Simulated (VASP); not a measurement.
# Sr2SeS (P4/mmm) in VASP: single point with HSE06

Aim: the single point of Sr2SeS with HSE06.

All numbers are computed with VASP 6.6.1; they aren't measurements. Logs are shortened: lines on timing, memory, paths and dates and some standing lists are left out, and cuts for length are marked.

### Step 1. The cell of the first run

It takes space group P4/mmm (No. 123, tetragonal). Conventional cell: a = 4.358 Å, b = 4.358 Å, c = 6.163 Å, α = 90.00°, β = 90.00°, γ = 90.00°. Within 4.1 Å of S (site symmetry 4/mmm) lie 6 Sr at 3.08 Å. Sr (site symmetry 4/mmm) has 4 Se at 3.08 Å and 2 S at 3.08 Å within 4.1 Å. Sr (site symmetry 4/mmm) has 4 S at 3.08 Å and 2 Se at 3.08 Å within 4.1 Å. Se (site symmetry 4/mmm) has 6 Sr at 3.08 Å within 4.1 Å.

### Step 2. Single point, HSE06

POSCAR reads:

```
Sr2SeS
1.0
    4.3575750447      0.0000000000      0.0000000000
    0.0000000000      4.3575750447      0.0000000000
    0.0000000000      0.0000000000      6.1629381440
S Sr Se
1 2 1
Direct
    0.0000000000      0.0000000000      0.0000000000
    0.0000000000      0.0000000000      0.5000000000
    0.5000000000      0.5000000000      0.0000000000
    0.5000000000      0.5000000000      0.5000000000
```

INCAR.step1 reads:

```
PREC = Accurate
ENCUT = 520
EDIFF = 1E-5
ISMEAR = 0
SIGMA = 0.01
LREAL = F
LASPH = T
NELM = 100
ALGO = Normal
ISIF = 2
LWAVE = T
LCHARG = F
NBANDS = 24
GGA = PE
```

INCAR.step2 reads:

```
PREC = Accurate
ENCUT = 520
EDIFF = 1E-6
ISMEAR = 0
SIGMA = 0.01
LREAL = F
LASPH = T
NELM = 100
ALGO = Normal
ISIF = 2
LWAVE = F
LCHARG = F
GGA = PE
LHFCALC = T
HFSCREEN = 0.2079
PRECFOCK = Normal
NBANDS = 24
ISTART = 1
```

KPOINTS reads:

```
Automatic mesh
0
Gamma
  4 4 4
```

Potentials or basis: VASP PAW PBE potentials, release 64 (S, Sr_sv, Se).

The run is started by

```
$ cat potpaw_PBE.64/S/POTCAR potpaw_PBE.64/Sr_sv/POTCAR potpaw_PBE.64/Se/POTCAR > POTCAR
$ cp INCAR.step1 INCAR
$ mpirun -np 1 vasp_std > vasp.out
$ cp INCAR.step2 INCAR
$ mpirun -np 1 vasp_std > vasp.out
```

OUTCAR:

```text
PREC = Accurate
   ENCUT = 520
   EDIFF = 1E-6
   ISMEAR = 0
   LREAL = F
   LASPH = T
   NELM = 100
   ISIF = 2
   GGA = PE
   LHFCALC = T
   HFSCREEN = 0.2079
   PRECFOCK = Normal
   ISTART = 1

 ion  position               nearest neighbor table
   1  0.000  0.000  0.000-   3 3.08   3 3.08   3 3.08   3 3.08   2 3.08   2 3.08
   2  0.000  0.000  0.500-   4 3.08   4 3.08   4 3.08   4 3.08   1 3.08   1 3.08   3 4.36   3 4.36
                             3 4.36   3 4.36   3 4.36   3 4.36   3 4.36   3 4.36
   3  0.500  0.500  0.000-   1 3.08   1 3.08   1 3.08   1 3.08   4 3.08   4 3.08   2 4.36   2 4.36
                             2 4.36   2 4.36   2 4.36   2 4.36   2 4.36   2 4.36
   4  0.500  0.500  0.500-   2 3.08   2 3.08   2 3.08   2 3.08   3 3.08   3 3.08

  LATTYP: Found a simple tetragonal cell.
 ALAT       =     4.3575750447
 C/A-ratio  =     1.4143045342

  Lattice vectors:

 A1 = (   4.3575750447,   0.0000000000,   0.0000000000)
 A2 = (   0.0000000000,   4.3575750447,   0.0000000000)
 A3 = (   0.0000000000,   0.0000000000,   6.1629381440)

Analysis of symmetry for initial positions (statically):
=====================================================================
 Subroutine PRICEL returns:
 Original cell was already a primitive cell.

 Routine SETGRP: Setting up the symmetry group for a
 simple tetragonal supercell.

 Subroutine GETGRP returns: Found 16 space group operations
 (whereof 16 operations were pure point group operations)
 out of a pool of 16 trial point group operations.

The static configuration has the point symmetry D_4h.

Analysis of symmetry for dynamics (positions and initial velocities):
=====================================================================
 Subroutine PRICEL returns:
 Original cell was already a primitive cell.

 Routine SETGRP: Setting up the symmetry group for a
 simple tetragonal supercell.

 Subroutine GETGRP returns: Found 16 space group operations
 (whereof 16 operations were pure point group operations)
 out of a pool of 16 trial point group operations.

The dynamic configuration has the point symmetry D_4h.

 Subroutine INISYM returns: Found 16 space group operations
 (whereof 16 operations are pure point group operations),
 and found     1 'primitive' translations

----------------------------------------------------------------------------------------

                                     Primitive cell

  volume of cell :     117.0247

  direct lattice vectors                    reciprocal lattice vectors
     4.357575045  0.000000000  0.000000000     0.229485434  0.000000000  0.000000000
     0.000000000  4.357575045  0.000000000     0.000000000  0.229485434  0.000000000
     0.000000000  0.000000000  6.162938144     0.000000000  0.000000000  0.162260269

  length of vectors
     4.357575045  4.357575045  6.162938144     0.229485434  0.229485434  0.162260269

  position of ions in fractional coordinates (direct lattice)
     0.000000000  0.000000000  0.000000000
     0.000000000  0.000000000  0.500000000
     0.500000000  0.500000000  0.000000000
     0.500000000  0.500000000  0.500000000

  ion indices of the primitive-cell ions
   primitive index   ion index
                 1           1
                 2           2
                 3           3
                 4           4

----------------------------------------------------------------------------------------

 KPOINTS: Automatic mesh

Automatic generation of k-mesh.
 Grid dimensions read from file:
 generate k-points for:    4    4    4

 Generating k-lattice:

  Cartesian coordinates                     Fractional coordinates (reciprocal lattice)
     0.057371358  0.000000000  0.000000000     0.250000000  0.000000000  0.000000000
     0.000000000  0.057371358  0.000000000     0.000000000  0.250000000  0.000000000
     0.000000000  0.000000000  0.040565067     0.000000000  0.000000000  0.250000000

  Length of vectors
     0.057371358  0.057371358  0.040565067

  Shift w.r.t. Gamma in fractional coordinates (k-lattice)
     0.000000000  0.000000000  0.000000000

 Subroutine IBZKPT returns following result:
 ===========================================

 Found     18 irreducible k-points:

 Following reciprocal coordinates:
            Coordinates               Weight
  0.000000  0.000000  0.000000      1.000000
  0.250000  0.000000  0.000000      4.000000
  0.500000  0.000000  0.000000      2.000000
  0.250000  0.250000  0.000000      4.000000
  0.500000  0.250000  0.000000      4.000000
  0.500000  0.500000  0.000000      1.000000
[... 10 lines left out ...]
  0.500000  0.250000  0.500000      4.000000
  0.500000  0.500000  0.500000      1.000000
   k-points           NKPTS =     18   k-points in BZ     NKDIM =     64   number of bands    NBANDS=     24
   number of dos      NEDOS =    301   number of ions     NIONS =      4
   total plane-waves  NPLWV =  49152
   dimension x,y,z NGX =    32 NGY =   32 NGZ =   48
   dimension x,y,z NGXF=    64 NGYF=   64 NGZF=   96
   ions per type =               1   2   1
   NGX,Y,Z   is equivalent  to a cutoff of  12.21, 12.21, 12.95 a.u.
   NGXF,Y,Z  is equivalent  to a cutoff of  24.42, 24.42, 25.90 a.u.
 SYSTEM =  unknown system
   PREC   = accura    normal or accurate (medium, high low for compatibility)
   ISTART =      1    job   : 0-new  1-cont  2-samecut
   ICHARG =      0    charge: 1-file 2-atom 10-const
   ISPIN  =      1    spin polarized calculation?
   LNONCOLLINEAR =      F non collinear calculations
   LSORBIT =      F    spin-orbit coupling
   LASPH  =      T    aspherical Exc in radial PAW
   ENCUT  =  520.0 eV  38.22 Ry    6.18 a.u.   8.10  8.10 11.46*2*pi/ulx,y,z
   NELM   =    100;   NELMIN=  2; NELMDL=  0     # of ELM steps
   EDIFF  = 0.1E-05   stopping-criterion for ELM
   LREAL  =      F    real-space projection
   EDIFFG = 0.1E-04   stopping-criterion for IOM
   NSW    =      0    number of steps for IOM
   IBRION =     -1    ionic relax: 0-MD 1-quasi-New 2-CG
   NFREE  =      0    steps in history (QN), initial steepest desc. (CG)
   ISIF   =      2    stress and relaxation
   ISYM   =      3    0-nonsym 1-usesym 2-fastsym
   POTIM  = 0.5000    time-step for ionic-motion
   TEBEG  =    0.0;   TEEND  =   0.0 temperature during run
   PSTRESS=    0.0 pullay stress
   NELECT =      32.0000    total number of electrons
   NUPDOWN=      -1.0000    fix difference up-down
   EMIN   =  10.00;   EMAX   =-10.00  energy-range for DOS
   EFERMI =   0.00;   METHOD = LEGACY
   ISMEAR =     0;   SIGMA  =   0.01  broadening in eV -4-tet -1-fermi 0-gaus
   EFERMI_NEDOS =   21; number of points for ismear=-14 and -15
   IALGO  =     38    algorithm
   IMIX   =      1    mixing-type and parameters
     AMIX     =   0.40;   BMIX     =  1.00
     AMIX_MAG =   1.60;   BMIX_MAG =  1.00
  volume/ion in A,a.u.               =      29.26       197.43
  Fermi-wavevector in a.u.,A,eV,Ry     =   1.062590  2.008004 15.362298  1.129097
  Thomas-Fermi vector in A             =   2.198046
   LORBIT       =      0    0 simple, 1 ext, 2 COOP (PROOUT), +10 PAW based schemes
   GGA     = PE    functional components
   LHFCALC =     T    Hartree Fock is set to
   PRECFOCK=normal    Normal, Fast or Accurate (Low or Medium for compatibility)
   ENCUT4O =  -1.0   cutoff for four orbital integrals eV
   NKREDX  =     1    reduce k-point grid by
   NKREDY  =     1    reduce k-point grid by
   NKREDZ  =     1    reduce k-point grid by
   AEXX    =    0.2500 exact exchange contribution
   HFSCREEN=    0.2079 screening length (either q_TF or 0.3 A-1)
   HFSCREENC=   0.2079 screening length for correlation (either q_TF or 0.3 A-1)
   ENCUTFOCK=  -1.0 apply spherical cutoff to Coloumb kernel
   IVDW    =     0    specifies the selected vdW correction
   LEPSILON=     F    determine dielectric tensor
   LRPA    =     F    only Hartree local field effects (RPA)
 non-spin polarized calculation
 Gauss-broadening in eV      SIGMA  =   0.01
  energy-cutoff  :      520.00
  volume of cell :      117.02
 maximum number of plane-waves:      3208
  NGX = 28; NGY = 28; NGZ = 36

 number of electron      31.9999998 magnetization

 Free energy of the ion-electron system (eV)
  ---------------------------------------------------
  ext. energy  EPLUGINS =         0.00000000
  ---------------------------------------------------
  free energy    TOTEN  =       -21.95458043 eV

  energy without entropy =      -21.95458043  energy(sigma->0) =      -21.95458043

 E-fermi :   1.1352     XC(G=0):  -7.3452

 val. band max:        1.0457191086   @ k =   0.0000   0.0000   0.0000
 cond. band min:       4.2849129966   @ k =   0.0000   0.0000   0.0000
 fundamental gap:      3.2391938879
 Fermi energy:         1.1351794329

 k-point     1 :       0.0000    0.0000    0.0000
  band No.  band energies     occupation
      1     -35.0862      2.00000
      2     -35.0644      2.00000
      3     -15.9877      2.00000
      4     -15.8599      2.00000
      5     -15.8599      2.00000
      6     -15.7703      2.00000
[... 16 lines left out ...]
     23       7.2045      0.00000
     24       7.7921      0.00000

 k-point     2 :       0.2500    0.0000    0.0000
  band No.  band energies     occupation
      1     -35.0815      2.00000
      2     -35.0643      2.00000
      3     -15.9612      2.00000
      4     -15.9529      2.00000
      5     -15.8844      2.00000
      6     -15.8354      2.00000
[... 16 lines left out ...]
     23       8.6852      0.00000
     24       8.7118      0.00000

 k-point     3 :       0.5000    0.0000    0.0000
  band No.  band energies     occupation
      1     -35.0758      2.00000
      2     -35.0651      2.00000
      3     -16.0612      2.00000
      4     -15.9872      2.00000
      5     -15.8977      2.00000
      6     -15.8359      2.00000
[... 16 lines left out ...]
     23       8.4042      0.00000
     24       8.5410      0.00000
[... 352 lines left out ...]
 k-point    17 :       0.5000    0.2500    0.5000
  band No.  band energies     occupation
      1     -35.0735      2.00000
      2     -35.0625      2.00000
      3     -16.0969      2.00000
      4     -16.0139      2.00000
      5     -15.8730      2.00000
      6     -15.8378      2.00000
[... 16 lines left out ...]
     23       9.3294      0.00000
     24       9.4053      0.00000

 k-point    18 :       0.5000    0.5000    0.5000
  band No.  band energies     occupation
      1     -35.0713      2.00000
      2     -35.0601      2.00000
      3     -15.9420      2.00000
      4     -15.9420      2.00000
      5     -15.9345      2.00000
      6     -15.8974      2.00000
[... 16 lines left out ...]
     23       9.0803      0.00000
     24       9.1406      0.00000

------------------------ aborting loop because EDIFF is reached ----------------------------------------

  FORCE on cell =-STRESS in cart. coord.  units (eV):
  Direction    XX          YY          ZZ          XY          YZ          ZX
  --------------------------------------------------------------------------------------
  -------------------------------------------------------------------------------------
  Total       -0.0213443     -0.0213443     -0.0464888      0.0000000     -0.0000000      0.0000000
  in kB       -0.2922231     -0.2922231     -0.6364748      0.0000000     -0.0000000      0.0000000
  external PRESSURE =      -0.4069736 kB  Pullay stress =       0.0000000 kB

 VOLUME and BASIS-vectors are now :
 -----------------------------------------------------------------------------
  energy-cutoff  :      520.00
  volume of cell :      117.02
      direct lattice vectors                 reciprocal lattice vectors
     4.357575045  0.000000000  0.000000000     0.229485434  0.000000000  0.000000000
     0.000000000  4.357575045  0.000000000     0.000000000  0.229485434  0.000000000
     0.000000000  0.000000000  6.162938144     0.000000000  0.000000000  0.162260269

 POSITION                                       TOTAL-FORCE (eV/Angst)
 -----------------------------------------------------------------------------------
      0.00000      0.00000      0.00000         0.000000      0.000000      0.000000
      0.00000      0.00000      3.08147         0.000000      0.000000      0.000000
      2.17879      2.17879      0.00000         0.000000      0.000000      0.000000
      2.17879      2.17879      3.08147         0.000000      0.000000      0.000000
 -----------------------------------------------------------------------------------
    total drift:                               -0.000002      0.000009      0.000005

  FREE ENERGIE OF THE ION-ELECTRON SYSTEM (eV)
  ---------------------------------------------------
  free  energy   TOTEN  =       -21.9545804258 eV

  energy  without entropy=      -21.9545804258  energy(sigma->0) =      -21.95458043
```

It took 64 min on 1 thread of Intel Xeon Platinum 8488C (Sapphire Rapids), shared host; peak memory 0.4 GiB.

What came out:

* Free energy: -21.9546 eV
* Pressure: 0.0 GPa
* Band gap on the k mesh: 3.24 eV

Levels at points of the mesh, in eV from the valence-band top:
```tsv
k point	band 12	band 13	band 14	band 15	band 16	band 17	band 18	band 19	band 20	band 21
(0.00, 0.00, 0.00)	-0.61	-0.61	-0.01	0.00	0.00	3.24	4.21	5.27	5.27	5.29
(0.50, 0.00, 0.00)	-2.13	-1.08	-1.07	-1.04	-1.02	5.87	6.19	6.53	6.64	6.85
(0.50, 0.50, 0.00)	-1.73	-0.64	-0.60	-0.60	-0.55	3.25	3.25	6.64	6.80	7.31
(0.00, 0.00, 0.50)	-1.74	-0.48	-0.48	-0.34	-0.34	3.90	4.18	5.66	5.69	6.60
(0.50, 0.00, 0.50)	-2.73	-1.14	-1.14	-1.14	-1.14	5.87	5.96	7.34	7.44	7.89
(0.50, 0.50, 0.50)	-1.41	-1.38	-1.38	-1.33	-1.33	5.64	5.64	5.91	5.91	7.27
```

Caveat: the PAW data sets were made with another functional, which shifts forces and pressure a little. A k mesh can miss the band edges.
